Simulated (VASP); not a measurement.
Calculation: PBE GGA, VASP's PBE PAW potentials (set 64) (plane waves; VASP).

A VASP calculation is set up with these files.

**POSCAR**
```
P in layer 6 of a Ge(100) film
1
    8.1458700000     0.0000000000     0.0000000000
    0.0000000000     8.1458700000     0.0000000000
    0.0000000000     0.0000000000    31.3220000000
Ge P H
43 1 16
Direct
  0.9986004353   0.0000193397   0.2702303854
  0.2499629040   0.0003270880   0.3145260015
  0.2505009451   0.2479023317   0.3611405259
  0.0039311773   0.2487327143   0.4081759793
  0.0031015500   0.9999639268   0.4552456951
  0.2498164596   0.2479329133   0.5447666922
  0.0002959736   0.2475567699   0.5917396816
  0.0000360954   0.9998253906   0.6383508787
  0.2499928565   0.9997642450   0.6843119669
  0.2499938406   0.2495384761   0.7292522901
  0.9983777079   0.5001872436   0.2722309082
  0.2501739284   0.5001087703   0.3161696177
  0.2504097781   0.7524284735   0.3611830250
  0.0037751453   0.7512100402   0.4081876290
  0.9996174107   0.5000099904   0.4533291446
  0.2497518982   0.5000911237   0.4986105065
  0.2499751437   0.7522910158   0.5447808156
  0.0005098584   0.7523784724   0.5917080403
  0.0035339288   0.4999978316   0.6372592037
  0.2499387541   0.4996003766   0.6843234477
  0.2500850828   0.7496666108   0.7292390145
  0.5014895862   0.0000247485   0.2702866874
  0.7501078894   0.0000478940   0.3159490351
  0.7502419614   0.2469632944   0.3631482143
  0.4967814964   0.2488201579   0.4082038332
  0.4987010718   0.9999260266   0.4551691609
  0.7510812313   0.0004043167   0.5014733168
  0.7496179476   0.2519483850   0.5463973884
  0.4989759740   0.2479203318   0.5917704533
  0.4999218006   0.9999817825   0.6383338826
  0.7497702081   0.0000661527   0.6843620731
  0.7498202140   0.2523407041   0.7285452974
  0.5020281612   0.5002162022   0.2722636337
  0.7501268568   0.5001013601   0.3179805353
  0.7502887525   0.7534017455   0.3630756883
  0.4968757735   0.7511230232   0.4081109270
  0.5002003686   0.5001485004   0.4533753428
  0.7499400197   0.5004198875   0.4997278668
  0.7497317823   0.7487021461   0.5463978129
  0.4991109337   0.7521402209   0.5917481428
  0.4964549942   0.4998722162   0.6372954320
  0.7499339654   0.5000509162   0.6825196322
  0.7497685444   0.7478060569   0.7285488890
  0.2507927957   0.0002245668   0.4999905413
  0.9982843740   0.1508887941   0.2399866438
  0.9982234339   0.8491403160   0.2400223250
  0.4004255958   0.2499924692   0.7596967825
  0.0996322487   0.2502224231   0.7596832838
  0.9945389600   0.6506342691   0.2417640204
  0.9943872914   0.3494105257   0.2418457370
  0.4003969155   0.7498916515   0.7597198193
  0.0996182033   0.7496507746   0.7596621678
  0.5016322344   0.1509231552   0.2400260639
  0.5016633150   0.8491661835   0.2400554540
  0.9004267838   0.2548491026   0.7589081298
  0.5992965612   0.2549349458   0.7589257259
  0.5056169349   0.6508791617   0.2418066148
  0.5058040028   0.3493204825   0.2419000306
  0.9004233028   0.7452214084   0.7589007397
  0.5991696400   0.7451455565   0.7589382259
```

**INCAR**
```
SYSTEM = P in layer 6 of a Ge(100) film
PREC = Normal
ENCUT = 450
EDIFF = 1E-6
NELM = 100
ALGO = Normal
LREAL = Auto
LASPH = .TRUE.
ISMEAR = 0
SIGMA = 0.05
GGA = PE
LMAXMIX = 4
LWAVE = .FALSE.
LCHARG = .FALSE.
NELMIN = 4
LDIPOL = .TRUE.
IDIPOL = 3
DIPOL = 0.5 0.5 0.5
SYMPREC = 1E-4
ISPIN = 2
NUPDOWN = 1
MAGMOM = 60*0.0167
LORBIT = 11
LVHAR = .TRUE.
```

File KPOINTS:
```
Automatic mesh
0
Gamma
3 3 1
0 0 0
```

POTCAR, in this order: Ge P H (PBE.64 set). Program: vasp_std. Read from the step before: WAVECAR.

Output of the run:

File OSZICAR:
```
       N       E                     dE             d eps       ncg     rms          rms(c)
DAV:   1    -0.246826666341E+03   -0.24683E+03   -0.55135E-05  3680   0.631E-02    0.934E-03
DAV:   2    -0.246826650545E+03    0.15796E-04   -0.13687E-04  3576   0.105E-01    0.939E-03
DAV:   3    -0.246826623889E+03    0.26655E-04   -0.24571E-05  2888   0.475E-02    0.141E-03
DAV:   4    -0.246826624353E+03   -0.46346E-06   -0.58861E-06  2944   0.533E-03
   1 F= -.24682662E+03 E0= -.24682662E+03  d E =-.404964E-05  mag=     1.0000
```

OUTCAR:
```
------------------------ aborting loop because EDIFF is reached ----------------------------------------
  FORCE on cell =-STRESS in cart. coord.  units (eV):
  Direction    XX          YY          ZZ          XY          YZ          ZX
  --------------------------------------------------------------------------------------
  Total       12.0001524     12.1924931     -1.0850759      0.0157529      0.0650972      0.0466902
  in kB        9.2506640      9.3989354     -0.8364621      0.0121436      0.0501820      0.0359925
  external PRESSURE =       5.9377124 kB  Pullay stress =       0.0000000 kB
  volume of cell :     2078.38
      direct lattice vectors                 reciprocal lattice vectors
     8.145870000  0.000000000  0.000000000     0.122761596  0.000000000  0.000000000
     0.000000000  8.145870000  0.000000000     0.000000000  0.122761596  0.000000000
     0.000000000  0.000000000 31.322000000     0.000000000  0.000000000  0.031926441
 POSITION                                       TOTAL-FORCE (eV/Angst)
 -----------------------------------------------------------------------------------
      8.13447      0.00016      8.46416        -0.025641      0.011885      0.000092
      2.03617      0.00266      9.85158         0.005244     -0.013057     -0.034491
      2.04055      2.01938     11.31164         0.000034      0.006540      0.002847
      0.03202      2.02614     12.78489         0.001109      0.000178      0.001347
      0.02526      8.14558     14.25921         0.003904      0.003973      0.010890
      2.03497      2.01963     17.06318        -0.000605     -0.012479      0.021091
      0.00241      2.01657     18.53447        -0.003576      0.012376      0.005919
      0.00029      8.14445     19.99443        -0.007531      0.041652      0.022410
      2.03641      8.14395     21.43402        -0.000974     -0.009863     -0.016282
      2.03642      2.03271     22.84164         0.003782     -0.006445     -0.000885
      8.13266      4.07446      8.52682        -0.034265     -0.023279     -0.018263
      2.03788      4.07382      9.90306         0.008533      0.016785      0.013382
      2.03981      6.12918     11.31297        -0.006416     -0.018482     -0.037892
      0.03075      6.11926     12.78525         0.003695      0.007357     -0.001649
      8.14275      4.07302     14.19918         0.009599     -0.000825      0.030898
      2.03445      4.07368     15.61748         0.001490      0.010200      0.000031
      2.03627      6.12806     17.06362        -0.008064      0.003911     -0.005297
      0.00415      6.12878     18.53348        -0.001132     -0.015939      0.003224
      0.02879      4.07292     19.96023        -0.004298     -0.001461      0.001397
      2.03597      4.06968     21.43438         0.000229     -0.002894      0.005807
      2.03716      6.10669     22.84122        -0.000864     -0.000079     -0.005528
      4.08507      0.00020      8.46592         0.001398      0.014328     -0.018491
      6.11028      0.00039      9.89616         0.003240      0.020385      0.011073
      6.11137      2.01173     11.37453        -0.003992     -0.023477     -0.007894
      4.04672      2.02686     12.78576         0.009477      0.003554      0.009711
      4.06235      8.14527     14.25681         0.005839      0.007116     -0.002736
      6.11821      0.00329     15.70715        -0.015670     -0.004288      0.016804
      6.10629      2.05234     17.11426         0.002887      0.008259     -0.008477
      4.06459      2.01953     18.53543        -0.012217     -0.016695     -0.020007
      4.07230      8.14572     19.99389         0.006003      0.008883      0.005623
      6.10753      0.00054     21.43559         0.008230      0.002274      0.001466
      6.10794      2.05553     22.81950         0.007783     -0.000898     -0.010402
      4.08946      4.07470      8.52784         0.019763     -0.009056     -0.029230
      6.11044      4.07376      9.95979         0.007282     -0.000807      0.010406
      6.11175      6.13711     11.37226         0.013178     -0.018464     -0.003125
      4.04749      6.11855     12.78285         0.013331      0.009417      0.010037
      4.07457      4.07414     14.20062         0.008688     -0.012367      0.002924
      6.10891      4.07636     15.65248        -0.003178     -0.003369     -0.022372
      6.10722      6.09883     17.11427         0.010775     -0.000506     -0.004052
      4.06569      6.12684     18.53474        -0.009318      0.007707     -0.006315
      4.04406      4.07189     19.96137        -0.006631      0.019768      0.003615
      6.10886      4.07335     21.37788         0.005142      0.003472     -0.016296
      6.10752      6.09153     22.81961        -0.002126     -0.008859     -0.003588
      2.04293      0.00183     15.66070        -0.001089     -0.012415      0.010150
      8.13189      1.22912      7.51686        -0.007477      0.009111     -0.003477
      8.13140      6.91699      7.51798        -0.004750     -0.013230     -0.008256
      3.26181      2.03641     23.79522         0.000376     -0.001600     -0.005818
      0.81159      2.03828     23.79480        -0.013210     -0.003180      0.000504
      8.10139      5.29998      7.57253         0.009143     -0.012977      0.025958
      8.10015      2.84625      7.57509         0.010464      0.021131      0.029835
      3.26158      6.10852     23.79594         0.001862     -0.000689     -0.005186
      0.81148      6.10656     23.79414        -0.008239      0.001001     -0.003687
      4.08623      1.22940      7.51810         0.007650      0.004216      0.000068
      4.08648      6.91720      7.51902         0.005264     -0.010403     -0.006937
      7.33476      2.07597     23.77052         0.001529      0.000198     -0.003489
      4.88179      2.07667     23.77107        -0.004070      0.000904     -0.001447
      4.11869      5.30198      7.57387        -0.007911     -0.029401      0.034348
      4.12021      2.84552      7.57679        -0.009312      0.027032      0.030684
      7.33473      6.07048     23.77029         0.000489      0.002295     -0.004069
      4.88076      6.06986     23.77146         0.005144      0.001575     -0.006901
 -----------------------------------------------------------------------------------
    total drift:                                0.066936     -0.059510     -0.390377
  FREE ENERGIE OF THE ION-ELECTRON SYSTEM (eV)
  ---------------------------------------------------
  free  energy   TOTEN  =      -246.8266243528 eV

  energy  without entropy=     -246.8266203032  energy(sigma->0) =     -246.82662233

 total charge

# of ion       s       p       d       tot
------------------------------------------
    1        1.104   1.364   0.081   2.548
    2        1.123   1.238   0.054   2.415
    3        1.131   1.215   0.056   2.402
    4        1.136   1.207   0.054   2.397
    5        1.148   1.158   0.059   2.365
    6        1.148   1.156   0.059   2.363
    7        1.136   1.206   0.054   2.396
    8        1.131   1.213   0.055   2.399
    9        1.123   1.237   0.054   2.414
   10        1.103   1.364   0.081   2.548
   11        1.103   1.365   0.081   2.548
   12        1.123   1.240   0.054   2.417
   13        1.131   1.215   0.055   2.401
   14        1.136   1.207   0.054   2.397
   15        1.136   1.213   0.056   2.405
   16        1.143   1.201   0.054   2.398
   17        1.148   1.156   0.059   2.363
   18        1.136   1.206   0.054   2.397
   19        1.133   1.203   0.054   2.391
   20        1.122   1.239   0.054   2.414
   21        1.103   1.364   0.081   2.547
   22        1.104   1.364   0.081   2.548
   23        1.122   1.235   0.053   2.410
   24        1.133   1.204   0.054   2.391
...
```
(Selected blocks of OUTCAR.)

OUTCAR:
```
 val. band max:        0.0526959784   @ k =   0.0000   0.0000   0.0000

 cond. band min:      -0.2935012409   @ k =   0.0000   0.0000   0.0000


 Fermi energy:         0.1880613589

 spin component 1

 k-point     1 :       0.0000    0.0000    0.0000
  band No.  band energies     occupation
      1     -12.9043      1.00000
      2     -12.2818      1.00000
      3     -12.0912      1.00000
      4     -11.5105      1.00000
      5     -11.2113      1.00000
      6     -10.9182      1.00000
      7     -10.8977      1.00000
      8     -10.8959      1.00000
      9     -10.8691      1.00000
     10     -10.8367      1.00000
     11     -10.7791      1.00000
     12     -10.7747      1.00000
     13     -10.7608      1.00000
     14     -10.7437      1.00000
     15     -10.4370      1.00000
     16     -10.0818      1.00000
     17     -10.0711      1.00000
     18      -9.4916      1.00000
     19      -9.4400      1.00000
     20      -9.2499      1.00000
     21      -9.2422      1.00000
     22      -9.0971      1.00000
     23      -9.0970      1.00000
     24      -8.9827      1.00000
     25      -8.9385      1.00000
     26      -8.9264      1.00000
     27      -8.9189      1.00000
     28      -8.8983      1.00000
     29      -8.8858      1.00000
     30      -8.4311      1.00000
     31      -7.7387      1.00000
     32      -7.6605      1.00000
     33      -7.5688      1.00000
     34      -7.5661      1.00000
     35      -7.3056      1.00000
     36      -7.2990      1.00000
     37      -7.2274      1.00000
     38      -7.1173      1.00000
     39      -7.1125      1.00000
     40      -7.0322      1.00000
     41      -6.9418      1.00000
     42      -6.0058      1.00000
     43      -5.9889      1.00000
     44      -5.9225      1.00000
     45      -5.8514      1.00000
     46      -5.8312      1.00000
     47      -4.7285      1.00000
     48      -4.7216      1.00000
     49      -4.5667      1.00000
...
```

This is a single-point run at fixed atoms, and its electronic loop converged. Forces of up to about 0.05 eV/Å remain, so the geometry is not fully relaxed. NUPDOWN holds the total moment at 1 μB. The conduction band minimum printed lies below the valence band maximum, so an empty level lies below a filled one: these edges give no band gap, and the forced spin state need not be the ground state.

The cell is a thin slab with vacuum, built from Ge (diamond).
